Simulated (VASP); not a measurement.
# Molecules on zinc-blende GaSb(110)

Do small molecules bind whole or split on this face, and how strongly? Model: zinc-blende GaSb(110), 2 x 1, eight layers.

Calculated with VASP 6.6.1; PBE with D3(BJ); plane waves and PAW (Ga_d, Sb), in the first sound run; inputs show where later runs differ.

### 1. Starting point

The cell holds 32 atoms: 16 Ga and 16 Sb. Cell: a = 8.750 Å, b = 6.187 Å, c = 29.313 Å, α = 90.0°, β = 90.0°, γ = 90.0°. It derives from GaSb. Vacuum lies along c.

### 2. Relax the state, PBE

State “clean”: the free atoms relax.

Level: PBE with D3(BJ); plane waves and PAW (Ga_d, Sb).

INCAR reads:

```
SYSTEM = GaSb
PREC = Normal
ENCUT = 400
EDIFF = 1E-05
NELM = 120
ISMEAR = 0
SIGMA = 0.05
LREAL = Auto
ALGO = Fast
GGA = PE
IVDW = 12
NBANDS = 168
LASPH = .TRUE.
LORBIT = 11
LWAVE = .FALSE.
LCHARG = .FALSE.
NCORE = 4
IBRION = 2
NSW = 90
ISIF = 2
EDIFFG = -0.04
POTIM = 0.4
MAXMIX = 40
IDIPOL = 3
LDIPOL = .TRUE.
DIPOL = 0.5 0.5 0.5
ISYM = 0
```

POSCAR reads:

```
GaSb
1.0
    8.7503615640      0.0000000000      0.0000000000
    0.0000000000      6.1874400000      0.0000000000
    0.0000000000      0.0000000000     29.3131327370
Ga Sb
16 16
Direct
    0.0000000000      0.0000000000      0.2388008150
    0.0000000000      0.0000000000      0.3880574920
    0.0000000000      0.0000000000      0.5373141690
    0.0000000000      0.0000000000      0.6865708460
    0.5000000000      0.0000000000      0.2388008150
    0.5000000000      0.0000000000      0.3880574920
    0.5000000000      0.0000000000      0.5373141690
    0.5000000000      0.0000000000      0.6865708460
    0.2500000000      0.5000000000      0.3134291540
    0.2500000000      0.5000000000      0.4626858310
    0.2500000000      0.5000000000      0.6119425080
    0.2500000000      0.5000000000      0.7611991850
    0.7500000000      0.5000000000      0.3134291540
    0.7500000000      0.5000000000      0.4626858310
    0.7500000000      0.5000000000      0.6119425080
    0.7500000000      0.5000000000      0.7611991850
    0.2500000000      0.2500000000      0.2388008150
    0.2500000000      0.2500000000      0.3880574920
    0.2500000000      0.2500000000      0.5373141690
    0.2500000000      0.2500000000      0.6865708460
    0.7500000000      0.2500000000      0.2388008150
    0.7500000000      0.2500000000      0.3880574920
    0.7500000000      0.2500000000      0.5373141690
    0.7500000000      0.2500000000      0.6865708460
    0.0000000000      0.7500000000      0.3134291540
    0.0000000000      0.7500000000      0.4626858310
    0.0000000000      0.7500000000      0.6119425080
    0.0000000000      0.7500000000      0.7611991850
    0.5000000000      0.7500000000      0.3134291540
    0.5000000000      0.7500000000      0.4626858310
    0.5000000000      0.7500000000      0.6119425080
    0.5000000000      0.7500000000      0.7611991850
```

KPOINTS reads:

```
Automatic mesh
0
Monkhorst-Pack
2 2 1
0 0 0
```

Potentials, in the order of the species: Ga_d and Sb (PBE family, release 64).

Run with:

```sh
> mpirun -np 4 vasp_std
```

What it wrote:

```text
[banner, memory and clock lines left out]
running    4 mpi-ranks, on    1 nodes
[...]
LDA part: xc-table for (Slater+PW92), standard interpolation
 POSCAR, INCAR and KPOINTS ok, starting setup
[...]
entering main loop
       N       E                     dE             d eps       ncg     rms          rms(c)
DAV:   1     0.227189685295E+04    0.22719E+04   -0.10561E+05   728   0.151E+03
DAV:   2     0.211271826519E+03   -0.20606E+04   -0.19991E+04   832   0.393E+02
DAV:   3    -0.883505990039E+02   -0.29962E+03   -0.28800E+03   752   0.151E+02
DAV:   4    -0.113082336414E+03   -0.24732E+02   -0.24164E+02   832   0.415E+01
[...]
RMM:  20    -0.112784194452E+03   -0.58659E-04   -0.56753E-06   389   0.556E-03    0.951E-04
RMM:  21    -0.112784213731E+03   -0.19279E-04   -0.24238E-06   387   0.448E-03    0.635E-04
RMM:  22    -0.112784217274E+03   -0.35421E-05   -0.12329E-06   361   0.325E-03
   1 F= -.12158161E+03 E0= -.12158160E+03  d E =-.121582E+03
[... from here on, the cycles between the ionic steps are left out ...]
   2 F= -.12203667E+03 E0= -.12203667E+03  d E =-.455054E+00
   3 F= -.12276791E+03 E0= -.12276791E+03  d E =-.118630E+01
   5 F= -.12297119E+03 E0= -.12297119E+03  d E =-.138958E+01
   7 F= -.12383990E+03 E0= -.12383990E+03  d E =-.868713E+00
   9 F= -.12404795E+03 E0= -.12404795E+03  d E =-.201386E+00
  11 F= -.12409017E+03 E0= -.12409017E+03  d E =-.379919E-01
  13 F= -.12413698E+03 E0= -.12413698E+03  d E =-.299475E-01
  15 F= -.12414116E+03 E0= -.12414116E+03  d E =-.341295E-01
  17 F= -.12416519E+03 E0= -.12416519E+03  d E =-.165025E-01
  19 F= -.12417707E+03 E0= -.12417707E+03  d E =-.109808E-01
  21 F= -.12417816E+03 E0= -.12417816E+03  d E =-.120699E-01
  23 F= -.12418682E+03 E0= -.12418682E+03  d E =-.812872E-02
  25 F= -.12418929E+03 E0= -.12418929E+03  d E =-.105994E-01
  27 F= -.12419094E+03 E0= -.12419094E+03  d E =-.158313E-02
  28 F= -.12419173E+03 E0= -.12419173E+03  d E =-.237169E-02
[...]
reached required accuracy - stopping structural energy minimisation
```

Wall time 25 min (4 MPI ranks of AMD EPYC 7R43, shared host); peak memory 1.1 GiB; 1.6 h of CPU time.

The logs omit lines about the potential files and the build; timing stands in the text.

OUTCAR, selected parts (step 2):

```text
 Edisp (eV)   -8.84766

 Edisp (eV)   -8.84413

  Total     -15.10898    -6.86586    -2.89703     0.00007     0.00001     0.00001
  in kB     -15.25270    -6.93116    -2.92458     0.00007     0.00001     0.00001
  external pressure =       -8.37 kB  Pullay stress =        0.00 kB

 POSITION                                       TOTAL-FORCE (eV/Angst)
 -----------------------------------------------------------------------------------
      0.00000      0.38700      7.57485        -0.000001     -0.020801      0.013488
      8.75036      6.11459     11.44405        -0.000005      0.012194      0.018710
      8.75036      6.11805     15.77786        -0.000000     -0.015395     -0.000869
      0.00000      6.07115     20.19158        -0.000008      0.004549     -0.027146
      4.37518      0.38700      7.57484         0.000002     -0.020794      0.013499
      4.37518      6.11459     11.44405        -0.000001      0.012180      0.018709
      4.37518      6.11805     15.77786        -0.000005     -0.015381     -0.000874
      4.37518      6.07114     20.19159         0.000007      0.004567     -0.027149
      2.18759      2.97744      9.12152        -0.000002      0.004595      0.027213
      2.18759      3.02433     13.53529         0.000001     -0.015446      0.000854
      2.18759      3.02087     17.86911        -0.000016      0.012210     -0.018830
      2.18759      3.48068     21.73829         0.000009     -0.020744     -0.013550
      6.56277      2.97745      9.12152         0.000001      0.004575      0.027220
      6.56277      3.02433     13.53529        -0.000003     -0.015416      0.000839
[...]
-----------------------------------------------------------------------------------
    total drift:                                0.000004     -0.059536      0.000302

  FREE ENERGIE OF THE ION-ELECTRON SYSTEM (eV)
  ---------------------------------------------------
  free  energy   TOTEN  =      -124.1917315009 eV

  energy  without entropy=     -124.1917315009  energy(sigma->0) =     -124.19173150

 reached required accuracy - stopping structural energy minimisation

[... 3 further parts left out ...]
[key lines of the parts left out:]
E-fermi :   0.7069
```

Numbers from this step:

| Quantity | Value |
| --- | --- |
| energy(sigma→0) of the program | -124.1917 eV |
| ionic steps | 28 |

### 3. Potential of the state, PBE

State “clean”: a tighter run that also writes the potential.

Level: PBE with D3(BJ); plane waves and PAW (Ga_d, Sb).

INCAR reads:

```
SYSTEM = GaSb
PREC = Normal
ENCUT = 400
EDIFF = 1E-06
NELM = 120
ISMEAR = 0
SIGMA = 0.05
LREAL = Auto
ALGO = Fast
GGA = PE
IVDW = 12
NBANDS = 168
LASPH = .TRUE.
LORBIT = 11
LWAVE = .FALSE.
LCHARG = .TRUE.
NCORE = 4
IDIPOL = 3
LDIPOL = .TRUE.
DIPOL = 0.5 0.5 0.5
LVHAR = .TRUE.
LVACPOTAV = .TRUE.
NEDOS = 1500
```

POSCAR reads:

```
GaSb
1.0
    8.7503615640      0.0000000000      0.0000000000
    0.0000000000      6.1874400000      0.0000000000
    0.0000000000      0.0000000000     29.3131327370
Ga Sb
16 16
Direct
    0.0000000237      0.0625466946      0.2584114565
    0.9999999944      0.9882260503      0.3904068161
    0.9999999956      0.9887853746      0.5382522782
    0.0000001840      0.9812060974      0.6888236772
    0.4999999395      0.0625461808      0.2584112840
    0.5000000839      0.9882261127      0.3904068410
    0.5000001395      0.9887850364      0.5382522843
    0.4999997678      0.9812043668      0.6888238625
    0.2500000858      0.4812070197      0.3111753273
    0.2499999768      0.4887859748      0.4617483126
    0.2500002304      0.4882259840      0.6095940760
    0.2499998248      0.5625403132      0.7415887485
    0.7499999118      0.4812084525      0.3111753192
    0.7500000475      0.4887848336      0.4617483779
    0.7499997903      0.4882260834      0.6095941907
    0.7500001249      0.5625409755      0.7415884918
    0.2499999365      0.2708374836      0.2306337081
    0.2500000251      0.2385486057      0.3874822882
    0.2500001521      0.2368064271      0.5357593704
    0.2500002977      0.2330471042      0.6837216484
    0.7500000341      0.2708376938      0.2306338037
    0.7499999737      0.2385487760      0.3874822282
    0.7499999245      0.2368065367      0.5357594510
    0.7499996351      0.2330472254      0.6837216653
    0.0000001949      0.7330500348      0.3162782614
    0.9999998367      0.7368057616      0.4642410867
    0.9999999583      0.7385469889      0.6125175298
    0.0000000750      0.7708349615      0.7693652775
    0.4999998037      0.7330501314      0.3162782960
    0.5000001858      0.7368055420      0.4642410941
    0.4999999569      0.7385469996      0.6125174843
    0.4999998894      0.7708341772      0.7693654631
```

KPOINTS is that of step 2.

Run with:

```sh
> mpirun -np 4 vasp_std
```

What it wrote:

```text
[... set-up lines as in an earlier step ...]
 entering main loop
       N       E                     dE             d eps       ncg     rms          rms(c)
DAV:   1     0.226914895967E+04    0.22691E+04   -0.10528E+05   368   0.152E+03
DAV:   2     0.232776072371E+03   -0.20364E+04   -0.19803E+04   400   0.392E+02
DAV:   3    -0.885608813668E+02   -0.32134E+03   -0.30969E+03   368   0.151E+02
DAV:   4    -0.115562892813E+03   -0.27002E+02   -0.26461E+02   424   0.432E+01
[...]
RMM:  20    -0.115347600597E+03   -0.10404E-04   -0.15936E-06   255   0.280E-03    0.266E-04
RMM:  21    -0.115347602072E+03   -0.14750E-05   -0.59363E-07   244   0.196E-03    0.147E-04
RMM:  22    -0.115347602368E+03   -0.29614E-06   -0.16679E-07   240   0.145E-03
 -----------------------------------------------------------------------------
|                                                                             |
|           W    W    AA    RRRRR   N    N  II  N    N   GGGG   !!!           |
|           W    W   A  A   R    R  NN   N  II  NN   N  G    G  !!!           |
|           W    W  A    A  R    R  N N  N  II  N N  N  G       !!!           |
|           W WW W  AAAAAA  RRRRR   N  N N  II  N  N N  G  GGG   !            |
|           WW  WW  A    A  R   R   N   NN  II  N   NN  G    G                |
|           W    W  A    A  R    R  N    N  II  N    N   GGGG   !!!           |
|                                                                             |
|     Did not find any points to average over, which means that no vacuum     |
|     field-free region was found. Please increase the size of  your cell     |
|     in the dimension of the dipole correction to obtain accurate            |
|     workfunction values.                                                    |
|                                                                             |
 -----------------------------------------------------------------------------

   1 F= -.12419173E+03 E0= -.12419173E+03  d E =-.473875E-11
```

It took 66 s on 4 MPI ranks; peak memory 0.92 GiB; 4.3 min of CPU time.

OUTCAR, selected parts (step 3):

```text
  LATTYP: Found a simple orthorhombic cell.
 ALAT       =     6.1874400000
 B/A-ratio  =     1.4142135623
 C/A-ratio  =     4.7375219375

 Subroutine GETGRP returns: Found  2 space group operations
 (whereof  2 operations were pure point group operations)

The static configuration has the point symmetry C_1h.

 Found      1 irreducible k-points:

   k-points           NKPTS =      1   k-points in BZ     NKDIM =      1   number of bands    NBANDS=    168

   dimension x,y,z NGX =    48 NGY =   30 NGZ =  144
   dimension x,y,z NGXF=    96 NGYF=   60 NGZF=  288

   ENCUT  =  400.0 eV  29.40 Ry    5.42 a.u.  14.27 10.09 47.80*2*pi/ulx,y,z

   NELECT =     288.0000    total number of electrons

 dipolmoment           0.000000      0.000000      0.000002 electrons x Angstroem

 E-fermi :   0.7076

 k-point     1 :       0.2500    0.2500    0.0000
  band No.  band energies     occupation
    ...
    140      -0.1411      2.00000
    141      -0.0064      2.00000
    142       0.0628      2.00000
    143       0.4659      2.00000
    144       0.4674      2.00000
    145       1.8139      0.00000
    146       1.8614      0.00000
    147       2.0478      0.00000
    148       2.0798      0.00000
    149       2.2674      0.00000
    ...

 Edisp (eV)   -8.84413

  Total     -14.87521    -6.62811    -2.63062     0.00000     0.00013     0.00000
  in kB     -15.01670    -6.69115    -2.65564     0.00000     0.00014     0.00000
  external pressure =       -8.12 kB  Pullay stress =        0.00 kB

 POSITION                                       TOTAL-FORCE (eV/Angst)
 -----------------------------------------------------------------------------------
      0.00000      0.38700      7.57485         0.000000     -0.022425      0.010346
      8.75036      6.11459     11.44405         0.000000      0.009399      0.014609
      8.75036      6.11805     15.77786         0.000000     -0.012778      0.000581
      0.00000      6.07115     20.19158         0.000000      0.003659     -0.023377
      4.37518      0.38700      7.57484         0.000000     -0.022425      0.010346
      4.37518      6.11459     11.44405         0.000000      0.009399      0.014609
      4.37518      6.11805     15.77786         0.000000     -0.012778      0.000581
      4.37518      6.07114     20.19159         0.000000      0.003659     -0.023377
      2.18759      2.97744      9.12152         0.000000      0.003673      0.023383
      2.18759      3.02433     13.53529         0.000000     -0.012822     -0.000624
      2.18759      3.02087     17.86911         0.000000      0.009352     -0.014664
      2.18759      3.48068     21.73829        -0.000000     -0.022353     -0.010394
      6.56277      2.97745      9.12152         0.000000      0.003673      0.023383
      6.56277      3.02433     13.53529        -0.000000     -0.012822     -0.000624
      6.56277      3.02087     17.86912         0.000000      0.009352     -0.014664
      6.56277      3.48069     21.73828        -0.000000     -0.022353     -0.010394
      2.18759      1.67579      6.76060         0.000000      0.002257      0.036782
      2.18759      1.47601     11.35832         0.000000     -0.001767     -0.013276
      2.18759      1.46523     15.70479         0.000000      0.008963      0.012964
      2.18759      1.44196     20.04202         0.000000      0.012627      0.019939
      6.56277      1.67579      6.76060         0.000000      0.002257      0.036782
      6.56277      1.47601     11.35832         0.000000     -0.001767     -0.013276
      6.56277      1.46523     15.70479         0.000000      0.008963      0.012964
      6.56277      1.44197     20.04202         0.000000      0.012627      0.019939
      0.00000      4.53570      9.27111         0.000000      0.012631     -0.019920
      8.75036      4.55894     13.60836         0.000000      0.009019     -0.012967
      8.75036      4.56972     17.95481         0.000000     -0.001748      0.013325
      0.00000      4.76950     22.55251         0.000000      0.002311     -0.036707
      4.37518      4.53570      9.27111         0.000000      0.012631     -0.019920
      4.37518      4.55894     13.60836         0.000000      0.009019     -0.012967
      4.37518      4.56972     17.95481         0.000000     -0.001748      0.013325
      4.37518      4.76949     22.55251         0.000000      0.002311     -0.036707
 -----------------------------------------------------------------------------------
    total drift:                               -0.000316     -0.077889      0.000142

  FREE ENERGIE OF THE ION-ELECTRON SYSTEM (eV)
  ---------------------------------------------------
  free  energy   TOTEN  =      -124.1917332283 eV

  energy  without entropy=     -124.1917332283  energy(sigma->0) =     -124.19173323

 vacuum level on the upper side and lower side of the slab         5.372         5.372

 total charge
# of ion       s       p       d       tot
------------------------------------------
    1        0.980   0.621   9.947  11.548
    2        0.915   0.731   9.959  11.605
    3        0.913   0.737   9.960  11.610
    4        0.915   0.714   9.959  11.588
    5        0.980   0.621   9.947  11.548
    6        0.915   0.731   9.959  11.605
    7        0.913   0.737   9.960  11.610
    8        0.915   0.714   9.959  11.588
    9        0.915   0.714   9.959  11.588
   10        0.913   0.737   9.960  11.610
   11        0.915   0.731   9.959  11.605
   12        0.980   0.621   9.947  11.548
   13        0.915   0.714   9.959  11.588
   14        0.913   0.737   9.960  11.610
   15        0.915   0.731   9.959  11.605
   16        0.980   0.621   9.947  11.548
   17        1.184   1.238   0.021   2.443
   18        1.136   1.313   0.026   2.474
   19        1.134   1.320   0.027   2.481
   20        1.138   1.312   0.026   2.475
   21        1.184   1.238   0.021   2.443
   22        1.136   1.313   0.026   2.474
   23        1.134   1.320   0.027   2.481
   24        1.138   1.312   0.026   2.475
   25        1.138   1.312   0.026   2.475
   26        1.134   1.320   0.027   2.481
   27        1.136   1.313   0.026   2.474
   28        1.184   1.238   0.021   2.443
   29        1.138   1.312   0.026   2.475
   30        1.134   1.320   0.027   2.481
   31        1.136   1.313   0.026   2.474
   32        1.184   1.238   0.021   2.443
--------------------------------------------------
tot         33.261  31.945 159.696 224.901

[... 1 part as in an earlier step ...]

[... 3 further parts left out ...]
```

Numbers from this step:

- energy(sigma→0) of the program: -124.1917 eV

(Continued in part 2 of 3.)

[Lines on the potential files, build, host, timing and source positions are cut from VASP's logs without a mark.]

[Logs are printed without paths, hosts, clocks, repeated set-up lines and the standing remarks that a program may print on its own settings, such as how far it seeks lower states.]

[Hosts, paths, dates, database ids (printed as entryN), source tags and the programs' standing remarks are cut or masked in the printed files.]

[In band tables of VASP the shares of atoms and orbitals are scaled to a sum of 1 inside the atoms' spheres.]
